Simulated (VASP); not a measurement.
# EuBe2 (Fm-3m) in VASP: single point with PBE

Aim: the single point of EuBe2 with PBE.

Everything below comes from runs of VASP 6.6.1. Logs are shortened: lines on timing, memory, paths and dates and some standing lists are left out, and cuts for length are marked.

## Step 1: The cell of the first run

The structure is cubic, space group Fm-3m (No. 225). Conventional cell: a = 6.481 Å, b = 6.481 Å, c = 6.481 Å, α = 90.00°, β = 90.00°, γ = 90.00°. Around Eu (site symmetry m-3m) lie 8 Be at 2.81 Å. Around Be (site symmetry -43m) lie 4 Eu at 2.81 Å.

The cell was built by a generator and needn't be a form met in nature.

## Step 2: Single point, PBE, collinear spin, typed start (species swapped into the CeO2 type (Fm-3m, No. 225))

The input, INCAR:

```
SYSTEM = EuBe2
PREC = Accurate ; ENCUT = 520
EDIFF = 1E-6 ; ISMEAR = 0
SIGMA = 0.1 ; LREAL = .FALSE.
LASPH = .TRUE. ; NELM = 150
ALGO = Fast ; ISIF = 2
LWAVE = .FALSE. ; LCHARG = .FALSE.
ISPIN = 2 ; MAGMOM = 7.26 0.15 0.15
LORBIT = 11 ; LMAXMIX = 6
GGA = PE ; NBANDS = 22
```

The input, KPOINTS:

```
Automatic mesh
0
G
  12 12 12
  0 0 0
```

The input, POSCAR:

```
EuBe2
1.0
    0.0000000000      3.2403018161      3.2403018161
    3.2403018161      0.0000000000      3.2403018161
    3.2403018161      3.2403018161      0.0000000000
Eu Be
1 2
Direct
    0.0000000000      0.0000000000      0.0000000000
    0.2500000000      0.2500000000      0.2500000000
    0.7500000000      0.7500000000      0.7500000000
```

Potentials or basis: VASP PAW PBE potentials, release 64 (Eu, Be).

Run with:

```console
$ cat potpaw_PBE.64/Eu/POTCAR potpaw_PBE.64/Be/POTCAR > POTCAR
$ mpirun -np 1 vasp_std > vasp.out
```

OUTCAR:

```text
SYSTEM = EuBe2
   PREC = Accurate
   ENCUT = 520
   EDIFF = 1E-6
   ISMEAR = 0
   LREAL = .FALSE.
   LASPH = .TRUE.
   NELM = 150
   ISIF = 2
   ISPIN = 2
   LORBIT = 11
   GGA = PE

 ion  position               nearest neighbor table
   1  0.000  0.000  0.000-   3 2.81   3 2.81   3 2.81   2 2.81   3 2.81   2 2.81   2 2.81   2 2.81

   2  0.250  0.250  0.250-   1 2.81   1 2.81   1 2.81   1 2.81
   3  0.750  0.750  0.750-   1 2.81   1 2.81   1 2.81   1 2.81

  LATTYP: Found a face centered cubic cell.
 ALAT       =     6.4806036322

  Lattice vectors:

 A1 = (   0.0000000000,   3.2403018161,   3.2403018161)
 A2 = (   3.2403018161,   0.0000000000,   3.2403018161)
 A3 = (   3.2403018161,   3.2403018161,   0.0000000000)

Analysis of symmetry for initial positions (statically):
=====================================================================
 Subroutine PRICEL returns:
 Original cell was already a primitive cell.

 Routine SETGRP: Setting up the symmetry group for a
 face centered cubic supercell.

 Subroutine GETGRP returns: Found 48 space group operations
 (whereof 48 operations were pure point group operations)
 out of a pool of 48 trial point group operations.

The static configuration has the point symmetry O_h .

Analysis of symmetry for dynamics (positions and initial velocities):
=====================================================================
 Subroutine PRICEL returns:
 Original cell was already a primitive cell.

 Routine SETGRP: Setting up the symmetry group for a
 face centered cubic supercell.

 Subroutine GETGRP returns: Found 48 space group operations
 (whereof 48 operations were pure point group operations)
 out of a pool of 48 trial point group operations.

The dynamic configuration has the point symmetry O_h .

Analysis of structural, dynamic, and magnetic symmetry:
=====================================================================
 Subroutine PRICEL returns:
 Original cell was already a primitive cell.

 Routine SETGRP: Setting up the symmetry group for a
 face centered cubic supercell.

 Subroutine GETGRP returns: Found 48 space group operations
 (whereof 48 operations were pure point group operations)
 out of a pool of 48 trial point group operations.

The overall configuration has the point symmetry O_h .

 Subroutine INISYM returns: Found 48 space group operations
 (whereof 48 operations are pure point group operations),
 and found     1 'primitive' translations

----------------------------------------------------------------------------------------

                                     Primitive cell

  volume of cell :      68.0435

  direct lattice vectors                    reciprocal lattice vectors
     0.000000000  3.240301816  3.240301816    -0.154306614  0.154306614  0.154306614
     3.240301816  0.000000000  3.240301816     0.154306614 -0.154306614  0.154306614
     3.240301816  3.240301816  0.000000000     0.154306614  0.154306614 -0.154306614

  length of vectors
     4.582478775  4.582478775  4.582478775     0.267266895  0.267266895  0.267266895

  position of ions in fractional coordinates (direct lattice)
     0.000000000  0.000000000  0.000000000
     0.250000000  0.250000000  0.250000000
     0.750000000  0.750000000  0.750000000

  ion indices of the primitive-cell ions
   primitive index   ion index
                 1           1
                 2           2
                 3           3

----------------------------------------------------------------------------------------

 KPOINTS: Automatic mesh

Automatic generation of k-mesh.
 Grid dimensions read from file:
 generate k-points for:   12   12   12

 Generating k-lattice:

  Cartesian coordinates                     Fractional coordinates (reciprocal lattice)
    -0.012858884  0.012858884  0.012858884     0.083333333  0.000000000  0.000000000
     0.012858884 -0.012858884  0.012858884     0.000000000  0.083333333  0.000000000
     0.012858884  0.012858884 -0.012858884     0.000000000  0.000000000  0.083333333

  Length of vectors
     0.022272241  0.022272241  0.022272241

  Shift w.r.t. Gamma in fractional coordinates (k-lattice)
     0.000000000  0.000000000  0.000000000

 Subroutine IBZKPT returns following result:
 ===========================================

 Found     72 irreducible k-points:

 Following reciprocal coordinates:
            Coordinates               Weight
  0.000000  0.000000  0.000000      1.000000
  0.083333  0.000000  0.000000      8.000000
  0.166667  0.000000  0.000000      8.000000
  0.250000  0.000000  0.000000      8.000000
  0.333333  0.000000  0.000000      8.000000
  0.416667  0.000000  0.000000      8.000000
[... 16 lines left out ...]
  0.500000  0.166667  0.000000     24.000000
 -0.416667  0.166667  0.000000     24.000000
 [... further k-points ...]
   k-points           NKPTS =     72   k-points in BZ     NKDIM =     72   number of bands    NBANDS=     22
   number of dos      NEDOS =    301   number of ions     NIONS =      3
   total plane-waves  NPLWV =  46656
   dimension x,y,z NGX =    36 NGY =   36 NGZ =   36
   dimension x,y,z NGXF=    72 NGYF=   72 NGZF=   72
   ions per type =               1   2
   NGX,Y,Z   is equivalent  to a cutoff of  13.06, 13.06, 13.06 a.u.
   NGXF,Y,Z  is equivalent  to a cutoff of  26.12, 26.12, 26.12 a.u.
 SYSTEM =  EuBe2
   PREC   = accura    normal or accurate (medium, high low for compatibility)
   ISTART =      0    job   : 0-new  1-cont  2-samecut
   ICHARG =      2    charge: 1-file 2-atom 10-const
   ISPIN  =      2    spin polarized calculation?
   LNONCOLLINEAR =      F non collinear calculations
   LSORBIT =      F    spin-orbit coupling
   LASPH  =      T    aspherical Exc in radial PAW
   ENCUT  =  520.0 eV  38.22 Ry    6.18 a.u.   8.52  8.52  8.52*2*pi/ulx,y,z
   NELM   =    150;   NELMIN=  2; NELMDL= -5     # of ELM steps
   EDIFF  = 0.1E-05   stopping-criterion for ELM
   LREAL  =      F    real-space projection
   EDIFFG = 0.1E-04   stopping-criterion for IOM
   NSW    =      0    number of steps for IOM
   IBRION =     -1    ionic relax: 0-MD 1-quasi-New 2-CG
   NFREE  =      0    steps in history (QN), initial steepest desc. (CG)
   ISIF   =      2    stress and relaxation
   ISYM   =      2    0-nonsym 1-usesym 2-fastsym
   POTIM  = 0.5000    time-step for ionic-motion
   TEBEG  =    0.0;   TEEND  =   0.0 temperature during run
   PSTRESS=    0.0 pullay stress
   NELECT =      21.0000    total number of electrons
   NUPDOWN=      -1.0000    fix difference up-down
   EMIN   =  10.00;   EMAX   =-10.00  energy-range for DOS
   EFERMI =   0.00;   METHOD = LEGACY
   ISMEAR =     0;   SIGMA  =   0.10  broadening in eV -4-tet -1-fermi 0-gaus
   EFERMI_NEDOS =   21; number of points for ismear=-14 and -15
   IALGO  =     68    algorithm
   IMIX   =      4    mixing-type and parameters
     AMIX     =   0.40;   BMIX     =  1.00
     AMIX_MAG =   1.60;   BMIX_MAG =  1.00
  volume/ion in A,a.u.               =      22.68       153.06
  Fermi-wavevector in a.u.,A,eV,Ry     =   1.106333  2.090666 16.653155  1.223972
  Thomas-Fermi vector in A             =   2.242832
   LORBIT       =     11    0 simple, 1 ext, 2 COOP (PROOUT), +10 PAW based schemes
   GGA     = PE    functional components
   LHFCALC =     F    Hartree Fock is set to
   AEXX    =    0.0000 exact exchange contribution
   IVDW    =     0    specifies the selected vdW correction
   LEPSILON=     F    determine dielectric tensor
   LRPA    =     F    only Hartree local field effects (RPA)
 spin polarized calculation
 RMM-DIIS sequential band-by-band and
 Gauss-broadening in eV      SIGMA  =   0.10
  energy-cutoff  :      520.00
  volume of cell :       68.04
 maximum number of plane-waves:      1853
 NGX is ok and might be reduce to    36
   NGX = 17   NGY = 17   NGZ = 17

 number of electron      21.0000002 magnetization       7.3869697

 Free energy of the ion-electron system (eV)
  ---------------------------------------------------
  ext. energy  EPLUGINS =         0.00000000
  ---------------------------------------------------
  free energy    TOTEN  =       -15.41821107 eV

  energy without entropy =      -15.40260474  energy(sigma->0) =      -15.41040791

 E-fermi :   1.6120     XC(G=0):  -8.8954

 val. band max:        1.6109887107   @ k =   0.3333   0.1667   0.0833
 cond. band min:       1.6131970489   @ k =  -0.4167   0.0833   0.0000
 fundamental gap:      0.0022083383
 Fermi energy:         1.6119517048

 spin component 1

 k-point     1 :       0.0000    0.0000    0.0000
  band No.  band energies     occupation
      1     -39.3667      1.00000
      2     -18.0615      1.00000
      3     -18.0615      1.00000
      4     -18.0615      1.00000
      5      -3.9673      1.00000
      6       0.8087      1.00000
[... 14 lines left out ...]
     21       6.7973      0.00000
     22      10.0642      0.00000

 k-point     2 :       0.0833    0.0000    0.0000
  band No.  band energies     occupation
      1     -39.3664      1.00000
      2     -18.0696      1.00000
      3     -18.0629      1.00000
      4     -18.0628      1.00000
      5      -3.8819      1.00000
      6       0.6072      1.00000
[... 14 lines left out ...]
     21       7.0307      0.00000
     22       9.2776      0.00000

 k-point     3 :       0.1667    0.0000    0.0000
  band No.  band energies     occupation
      1     -39.3657      1.00000
      2     -18.0916      1.00000
      3     -18.0664      1.00000
      4     -18.0664      1.00000
      5      -3.6341      1.00000
      6       0.2821      1.00000
[... 14 lines left out ...]
     21       7.3805      0.00000
     22       8.0849      0.00000
[... 476 lines left out ...]
 k-point    23 :       0.5000    0.1667    0.0000
  band No.  band energies     occupation
      1     -39.3627      1.00000
      2     -18.1687      1.00000
      3     -18.0982      1.00000
      4     -18.0881      1.00000
      5      -1.9164      1.00000
      6      -0.7093      1.00000
[... 14 lines left out ...]
     21       6.4937      0.00000
     22       9.8451      0.00000

 k-point    24 :      -0.4167    0.1667    0.0000
  band No.  band energies     occupation
      1     -39.3626      1.00000
      2     -18.1697      1.00000
      3     -18.1021      1.00000
      4     -18.0857      1.00000
      5      -1.8409      1.00000
      6      -0.7473      1.00000
[... 14 lines left out ...]
     21       6.3093      0.00000
     22       9.8629      0.00000

 [... further k-points ...]

 spin component 2

 k-point     1 :       0.0000    0.0000    0.0000
  band No.  band energies     occupation
      1     -36.3277      1.00000
      2     -15.8458      1.00000
      3     -15.8458      1.00000
      4     -15.8458      1.00000
      5      -3.5004      1.00000
      6       1.4038      0.99838
[... 14 lines left out ...]
     21       8.3718      0.00000
     22      10.7578      0.00000

 k-point     2 :       0.0833    0.0000    0.0000
  band No.  band energies     occupation
      1     -36.3273      1.00000
      2     -15.8572      1.00000
      3     -15.8476      1.00000
      4     -15.8476      1.00000
      5      -3.4119      1.00000
      6       1.2406      1.00000
[... 14 lines left out ...]
     21       8.6510      0.00000
     22      10.0409      0.00000

 k-point     3 :       0.1667    0.0000    0.0000
  band No.  band energies     occupation
      1     -36.3264      1.00000
      2     -15.8878      1.00000
      3     -15.8525      1.00000
      4     -15.8525      1.00000
      5      -3.1561      1.00000
      6       0.8836      1.00000
[... 14 lines left out ...]
     21       8.4726      0.00000
     22       8.8700      0.00000
[... 476 lines left out ...]
 k-point    23 :       0.5000    0.1667    0.0000
  band No.  band energies     occupation
      1     -36.3220      1.00000
      2     -15.9940      1.00000
      3     -15.8961      1.00000
      4     -15.8820      1.00000
      5      -1.4064      1.00000
      6      -0.1875      1.00000
[... 14 lines left out ...]
     21       7.5902      0.00000
     22      10.6283      0.00000

 k-point    24 :      -0.4167    0.1667    0.0000
  band No.  band energies     occupation
      1     -36.3219      1.00000
      2     -15.9955      1.00000
      3     -15.9015      1.00000
      4     -15.8786      1.00000
      5      -1.3299      1.00000
      6      -0.2257      1.00000
[... 14 lines left out ...]
     21       7.4891      0.00000
     22      10.8230      0.00000

 [... further k-points ...]

------------------------ aborting loop because EDIFF is reached ----------------------------------------

  FORCE on cell =-STRESS in cart. coord.  units (eV):
  Direction    XX          YY          ZZ          XY          YZ          ZX
  --------------------------------------------------------------------------------------
  -------------------------------------------------------------------------------------
  Total       -0.0336200     -0.0336200     -0.0336200      0.0000000      0.0000000      0.0000000
  in kB       -0.7916294     -0.7916294     -0.7916294      0.0000000      0.0000000      0.0000000
  external PRESSURE =      -0.7916294 kB  Pullay stress =       0.0000000 kB

 VOLUME and BASIS-vectors are now :
 -----------------------------------------------------------------------------
  energy-cutoff  :      520.00
  volume of cell :       68.04
      direct lattice vectors                 reciprocal lattice vectors
     0.000000000  3.240301816  3.240301816    -0.154306614  0.154306614  0.154306614
     3.240301816  0.000000000  3.240301816     0.154306614 -0.154306614  0.154306614
     3.240301816  3.240301816  0.000000000     0.154306614  0.154306614 -0.154306614

 POSITION                                       TOTAL-FORCE (eV/Angst)
 -----------------------------------------------------------------------------------
      0.00000      0.00000      0.00000         0.000000     -0.000000     -0.000000
      1.62015      1.62015      1.62015        -0.000000     -0.000000     -0.000000
      4.86045      4.86045      4.86045         0.000000      0.000000      0.000000
 -----------------------------------------------------------------------------------
    total drift:                               -0.000000      0.000000      0.000000

  FREE ENERGIE OF THE ION-ELECTRON SYSTEM (eV)
  ---------------------------------------------------
  free  energy   TOTEN  =       -15.4182110740 eV

  energy  without entropy=      -15.4026047408  energy(sigma->0) =      -15.41040791

 total charge

# of ion       s       p       d       f       tot
--------------------------------------------------
    1        2.055   5.712   0.543   6.468  14.778
    2        0.523   0.315   0.000   0.000   0.838
    3        0.523   0.315   0.000   0.000   0.838
--------------------------------------------------
tot          3.102   6.342   0.543   6.468  16.454

 magnetization (x)

# of ion       s       p       d       f       tot
--------------------------------------------------
    1       -0.007  -0.097   0.174   6.456   6.526
    2       -0.003   0.086   0.000   0.000   0.083
    3       -0.003   0.086   0.000   0.000   0.083
--------------------------------------------------
tot         -0.014   0.074   0.174   6.456   6.691
```

It took 6.1 min on 1 thread of Intel Xeon Platinum 8488C (Sapphire Rapids), shared host; peak memory 0.38 GiB.

Results:

- Free energy: -15.4182 eV
- Pressure: -0.1 GPa
- Band gap on the k mesh: none (metal or under the smearing width)
- Net moment: 7.39 μB per cell
- Site moments: Eu +6.53; Be +0.08 μB
- Valence electrons inside the program's atomic spheres: Eu 14.78; Be 0.84

Levels at points of the mesh, in eV from the Fermi level:
Spin up:
```csv
k point,band 10,band 11,band 12,band 13,band 14,band 15,band 16,band 17,band 18,band 19
"(0.00, 0.00, 0.00)",-0.43,-0.43,-0.43,-0.27,-0.27,-0.27,2.82,3.04,3.04,5.19
"(0.50, 0.00, 0.00)",-0.39,-0.33,-0.33,-0.27,-0.16,-0.16,2.27,3.03,3.04,3.76
"(0.50, 0.50, 0.00)",-0.46,-0.35,-0.35,-0.34,-0.27,1.00,1.00,2.68,2.68,3.23
```
Spin down:
| k point | band 4 | band 5 | band 6 | band 7 | band 8 | band 9 | band 10 | band 11 |
| --- | --- | --- | --- | --- | --- | --- | --- | --- |
| (0.00, 0.00, 0.00) | -17.46 | -5.11 | -0.21 | -0.21 | -0.21 | 2.04 | 3.77 | 3.77 |
| (0.50, 0.00, 0.00) | -17.48 | -3.25 | -1.92 | 0.43 | 0.43 | 2.86 | 2.86 | 2.98 |
| (0.50, 0.50, 0.00) | -17.52 | -1.87 | -1.64 | -1.61 | 1.13 | 1.13 | 3.51 | 3.51 |

Caveat: spin-orbit coupling is left out, which moves the levels of the heavy elements; without U or exact exchange the f levels are misplaced, which can close gaps and shift moments and volumes. The state reached can hang on the start; a lower one may exist.
